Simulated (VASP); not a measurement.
# LaS (Fm-3m) in VASP: single point with r2SCAN

Aim: the single point of LaS with r2SCAN.

All numbers are computed with VASP 6.6.1; they aren't measurements. Logs are shortened: lines on timing, memory, paths and dates and some standing lists are left out, and cuts for length are marked.

## (1) The cell of the first run

It takes space group Fm-3m (No. 225, cubic). The conventional cell has a = 6.099 Å, b = 6.099 Å, c = 6.099 Å, α = 90.00°, β = 90.00°, γ = 90.00°. La (site symmetry m-3m) has 6 S at 3.05 Å within 4.0 Å. Within 4.0 Å of S (site symmetry m-3m) lie 6 La at 3.05 Å.

## (2) Single point, r2SCAN

File POSCAR:

```
LaS
1.0
    0.0000000000      3.0495770000      3.0495770000
    3.0495770000      0.0000000000      3.0495770000
    3.0495770000      3.0495770000      0.0000000000
La S
1 1
Direct
    0.0000000000      0.0000000000      0.0000000000
    0.5000000000      0.5000000000      0.5000000000
```

File INCAR.step1:

```
PREC = Accurate
ENCUT = 550
ISMEAR = -1
SIGMA = 0.1
LREAL = F
LASPH = T
NELM = 200
NBANDS = 16
GGA = PE
ALGO = Normal
EDIFF = 1E-5
LWAVE = T
LCHARG = F
GGA_COMPAT = F
LMAXMIX = 6
```

File INCAR.step2:

```
PREC = Accurate
ENCUT = 550
EDIFF = 1E-6
ISMEAR = -1
SIGMA = 0.1
LREAL = F
LASPH = T
NELM = 200
ALGO = Normal
ISIF = 2
LWAVE = F
LCHARG = F
METAGGA = R2SCAN
LMIXTAU = T
NBANDS = 16
ISTART = 1
GGA_COMPAT = F
LMAXMIX = 6
```

File KPOINTS:

```
regular mesh
0
Gamma
  10 10 10
```

Potentials or basis: VASP PAW PBE potentials, release 64 (La, S).

The run is started by

```sh
cat potpaw_PBE.64/La/POTCAR potpaw_PBE.64/S/POTCAR > POTCAR
cp INCAR.step1 INCAR
mpirun -np 1 vasp_std > vasp.out
cp INCAR.step2 INCAR
mpirun -np 1 vasp_std > vasp.out
```

OUTCAR:

```text
PREC = Accurate
   ENCUT = 550
   EDIFF = 1E-6
   ISMEAR = -1
   LREAL = F
   LASPH = T
   NELM = 200
   ISIF = 2
   METAGGA = R2SCAN
   ISTART = 1

 ion  position               nearest neighbor table
   1  0.000  0.000  0.000-   2 3.05   2 3.05   2 3.05   2 3.05   2 3.05   2 3.05
   2  0.500  0.500  0.500-   1 3.05   1 3.05   1 3.05   1 3.05   1 3.05   1 3.05

  LATTYP: Found a face centered cubic cell.
 ALAT       =     6.0991540000

  Lattice vectors:

 A1 = (   0.0000000000,   3.0495770000,   3.0495770000)
 A2 = (   3.0495770000,   0.0000000000,   3.0495770000)
 A3 = (   3.0495770000,   3.0495770000,   0.0000000000)

Analysis of symmetry for initial positions (statically):
=====================================================================
 Subroutine PRICEL returns:
 Original cell was already a primitive cell.

 Routine SETGRP: Setting up the symmetry group for a
 face centered cubic supercell.

 Subroutine GETGRP returns: Found 48 space group operations
 (whereof 48 operations were pure point group operations)
 out of a pool of 48 trial point group operations.

The static configuration has the point symmetry O_h .

Analysis of symmetry for dynamics (positions and initial velocities):
=====================================================================
 Subroutine PRICEL returns:
 Original cell was already a primitive cell.

 Routine SETGRP: Setting up the symmetry group for a
 face centered cubic supercell.

 Subroutine GETGRP returns: Found 48 space group operations
 (whereof 48 operations were pure point group operations)
 out of a pool of 48 trial point group operations.

The dynamic configuration has the point symmetry O_h .

 Subroutine INISYM returns: Found 48 space group operations
 (whereof 48 operations are pure point group operations),
 and found     1 'primitive' translations

----------------------------------------------------------------------------------------

                                     Primitive cell

  volume of cell :      56.7216

  direct lattice vectors                    reciprocal lattice vectors
     0.000000000  3.049577000  3.049577000    -0.163957165  0.163957165  0.163957165
     3.049577000  0.000000000  3.049577000     0.163957165 -0.163957165  0.163957165
     3.049577000  3.049577000  0.000000000     0.163957165  0.163957165 -0.163957165

  length of vectors
     4.312753153  4.312753153  4.312753153     0.283982140  0.283982140  0.283982140

  position of ions in fractional coordinates (direct lattice)
     0.000000000  0.000000000  0.000000000
     0.500000000  0.500000000  0.500000000

  ion indices of the primitive-cell ions
   primitive index   ion index
                 1           1
                 2           2

----------------------------------------------------------------------------------------

 KPOINTS: regular mesh

Automatic generation of k-mesh.
 Grid dimensions read from file:
 generate k-points for:   10   10   10

 Generating k-lattice:

  Cartesian coordinates                     Fractional coordinates (reciprocal lattice)
    -0.016395717  0.016395717  0.016395717     0.100000000  0.000000000  0.000000000
     0.016395717 -0.016395717  0.016395717     0.000000000  0.100000000  0.000000000
     0.016395717  0.016395717 -0.016395717     0.000000000  0.000000000  0.100000000

  Length of vectors
     0.028398214  0.028398214  0.028398214

  Shift w.r.t. Gamma in fractional coordinates (k-lattice)
     0.000000000  0.000000000  0.000000000

 Subroutine IBZKPT returns following result:
 ===========================================

 Found     47 irreducible k-points:

 Following reciprocal coordinates:
            Coordinates               Weight
  0.000000  0.000000  0.000000      1.000000
  0.100000  0.000000  0.000000      8.000000
  0.200000  0.000000  0.000000      8.000000
  0.300000  0.000000  0.000000      8.000000
  0.400000  0.000000  0.000000      8.000000
  0.500000  0.000000  0.000000      4.000000
[... 16 lines left out ...]
  0.300000  0.300000  0.000000      6.000000
  0.400000  0.300000  0.000000     24.000000
 [... further k-points ...]
   k-points           NKPTS =     47   k-points in BZ     NKDIM =     47   number of bands    NBANDS=     16
   number of dos      NEDOS =    301   number of ions     NIONS =      2
   total plane-waves  NPLWV =  46656
   dimension x,y,z NGX =    36 NGY =   36 NGZ =   36
   dimension x,y,z NGXF=    72 NGYF=   72 NGZF=   72
   ions per type =               1   1
   NGX,Y,Z   is equivalent  to a cutoff of  13.88, 13.88, 13.88 a.u.
   NGXF,Y,Z  is equivalent  to a cutoff of  27.75, 27.75, 27.75 a.u.
 SYSTEM =  unknown system
   PREC   = accura    normal or accurate (medium, high low for compatibility)
   ISTART =      1    job   : 0-new  1-cont  2-samecut
   ICHARG =      0    charge: 1-file 2-atom 10-const
   ISPIN  =      1    spin polarized calculation?
   LNONCOLLINEAR =      F non collinear calculations
   LSORBIT =      F    spin-orbit coupling
   LASPH  =      T    aspherical Exc in radial PAW
   ENCUT  =  550.0 eV  40.42 Ry    6.36 a.u.   8.25  8.25  8.25*2*pi/ulx,y,z
   NELM   =    200;   NELMIN=  2; NELMDL=  0     # of ELM steps
   EDIFF  = 0.1E-05   stopping-criterion for ELM
   LREAL  =      F    real-space projection
   EDIFFG = 0.1E-04   stopping-criterion for IOM
   NSW    =      0    number of steps for IOM
   IBRION =     -1    ionic relax: 0-MD 1-quasi-New 2-CG
   NFREE  =      0    steps in history (QN), initial steepest desc. (CG)
   ISIF   =      2    stress and relaxation
   ISYM   =      2    0-nonsym 1-usesym 2-fastsym
   POTIM  = 0.5000    time-step for ionic-motion
   TEBEG  =    0.0;   TEEND  =   0.0 temperature during run
   PSTRESS=    0.0 pullay stress
   NELECT =      17.0000    total number of electrons
   NUPDOWN=      -1.0000    fix difference up-down
   EMIN   =  10.00;   EMAX   =-10.00  energy-range for DOS
   EFERMI =   0.00;   METHOD = LEGACY
   ISMEAR =    -1;   SIGMA  =   0.10  broadening in eV -4-tet -1-fermi 0-gaus
   EFERMI_NEDOS =   21; number of points for ismear=-14 and -15
   IALGO  =     38    algorithm
   IMIX   =      4    mixing-type and parameters
     AMIX     =   0.40;   BMIX     =  1.00
     AMIX_MAG =   1.60;   BMIX_MAG =  1.00
  volume/ion in A,a.u.               =      28.36       191.39
  Fermi-wavevector in a.u.,A,eV,Ry     =   1.095574  2.070334 16.330820  1.200281
  Thomas-Fermi vector in A             =   2.231900
   LORBIT       =      0    0 simple, 1 ext, 2 COOP (PROOUT), +10 PAW based schemes
   METAGGA = R2SCAN    functional components
   LHFCALC =     F    Hartree Fock is set to
   AEXX    =    0.0000 exact exchange contribution
   IVDW    =     0    specifies the selected vdW correction
   LEPSILON=     F    determine dielectric tensor
   LRPA    =     F    only Hartree local field effects (RPA)
 non-spin polarized calculation
  energy-cutoff  :      550.00
  volume of cell :       56.72
 maximum number of plane-waves:      1687
 NGX is ok and might be reduce to    36
   NGX = 17   NGY = 17   NGZ = 17

 number of electron      17.0000000 magnetization

 Free energy of the ion-electron system (eV)
  ---------------------------------------------------
  ext. energy  EPLUGINS =         0.00000000
  ---------------------------------------------------
  free energy    TOTEN  =       -42.50921865 eV

  energy without entropy =      -42.46663041  energy(sigma->0) =      -42.48792453

 E-fermi :   8.0305     XC(G=0): -10.0030

 val. band max:        8.0031058343   @ k =  -0.4000   0.3000   0.0000
 cond. band min:       8.0652048118   @ k =  -0.1000   0.1000   0.0000
 fundamental gap:      0.0620989776
 Fermi energy:         8.0305389076

 k-point     1 :       0.0000    0.0000    0.0000
  band No.  band energies     occupation
      1     -26.8414      2.00000
      2      -9.9578      2.00000
      3      -9.9578      2.00000
      4      -9.9578      2.00000
      5      -6.5645      2.00000
      6       4.3429      2.00000
[... 8 lines left out ...]
     15       9.2013      0.00002
     16       9.7678      0.00000

 k-point     2 :       0.1000    0.0000    0.0000
  band No.  band energies     occupation
      1     -26.8373      2.00000
      2     -10.0485      2.00000
      3      -9.9614      2.00000
      4      -9.9614      2.00000
      5      -6.4506      2.00000
      6       4.0485      2.00000
[... 8 lines left out ...]
     15       9.4834      0.00000
     16       9.7690      0.00000

 k-point     3 :       0.2000    0.0000    0.0000
  band No.  band energies     occupation
      1     -26.8265      2.00000
      2     -10.2638      2.00000
      3      -9.9709      2.00000
      4      -9.9709      2.00000
      5      -6.1724      2.00000
      6       3.4102      2.00000
[... 8 lines left out ...]
     15       9.7721      0.00000
     16       9.8893      0.00000

 k-point     4 :       0.3000    0.0000    0.0000
  band No.  band energies     occupation
      1     -26.8131      2.00000
      2     -10.4977      2.00000
      3      -9.9824      2.00000
      4      -9.9824      2.00000
      5      -5.8560      2.00000
      6       2.7683      2.00000
[... 8 lines left out ...]
     15       9.7760      0.00000
     16      10.1088      0.00000
[... 324 lines left out ...]
 k-point    22 :      -0.2000    0.2000    0.0000
  band No.  band energies     occupation
      1     -26.8087      2.00000
      2     -10.4551      2.00000
      3     -10.0897      2.00000
      4      -9.9737      2.00000
      5      -5.8831      2.00000
      6       2.6950      2.00000
[... 8 lines left out ...]
     15       9.7442      0.00000
     16      10.0773      0.00000

 k-point    23 :       0.3000    0.3000    0.0000
  band No.  band energies     occupation
      1     -26.8044      2.00000
      2     -10.3540      2.00000
      3     -10.0715      2.00000
      4     -10.0715      2.00000
      5      -6.1613      2.00000
      6       2.9130      2.00000
[... 8 lines left out ...]
     15       9.9296      0.00000
     16      10.0058      0.00000

 k-point    24 :       0.4000    0.3000    0.0000
  band No.  band energies     occupation
      1     -26.7960      2.00000
      2     -10.4050      2.00000
      3     -10.1068      2.00000
      4     -10.0885      2.00000
      5      -6.1706      2.00000
      6       3.0795      2.00000
[... 8 lines left out ...]
     15       9.8219      0.00000
     16       9.9424      0.00000

 [... further k-points ...]

------------------------ aborting loop because EDIFF is reached ----------------------------------------

  FORCE on cell =-STRESS in cart. coord.  units (eV):
  Direction    XX          YY          ZZ          XY          YZ          ZX
  --------------------------------------------------------------------------------------
  -------------------------------------------------------------------------------------
  Total       -2.5010433     -2.5010433     -2.5010433     -0.0000000      0.0000000     -0.0000000
  in kB      -70.6452523    -70.6452523    -70.6452523     -0.0000000      0.0000000     -0.0000000
  external PRESSURE =     -70.6452523 kB  Pullay stress =       0.0000000 kB

 VOLUME and BASIS-vectors are now :
 -----------------------------------------------------------------------------
  energy-cutoff  :      550.00
  volume of cell :       56.72
      direct lattice vectors                 reciprocal lattice vectors
     0.000000000  3.049577000  3.049577000    -0.163957165  0.163957165  0.163957165
     3.049577000  0.000000000  3.049577000     0.163957165 -0.163957165  0.163957165
     3.049577000  3.049577000  0.000000000     0.163957165  0.163957165 -0.163957165

 POSITION                                       TOTAL-FORCE (eV/Angst)
 -----------------------------------------------------------------------------------
      0.00000      0.00000      0.00000         0.000000     -0.000000      0.000000
      3.04958      3.04958      3.04958        -0.000000      0.000000     -0.000000
 -----------------------------------------------------------------------------------
    total drift:                                0.000000      0.000000      0.000000

  FREE ENERGIE OF THE ION-ELECTRON SYSTEM (eV)
  ---------------------------------------------------
  free  energy   TOTEN  =       -42.5092186488 eV

  energy  without entropy=      -42.4666304125  energy(sigma->0) =      -42.48792453
```

Run time: 3.9 min. Hardware: 1 thread of AMD EPYC 7R13, shared host; peak memory 0.26 GiB.

Results:

* Free energy: -42.5092 eV
* Pressure: -7.1 GPa
* Band gap on the k mesh: zero (an odd number of electrons rules out a gap without spin polarisation)

Caveat: the cell stands under tension; the PAW data sets were made with another functional, which shifts forces and pressure a little; spin-orbit coupling is left out, which moves the levels of the heavy elements; an odd number of electrons without spin polarisation forces a metal; a magnetic or distorted state may lie lower.

The gap in the log of VASP goes by the Fermi energy; the results here count the filled bands.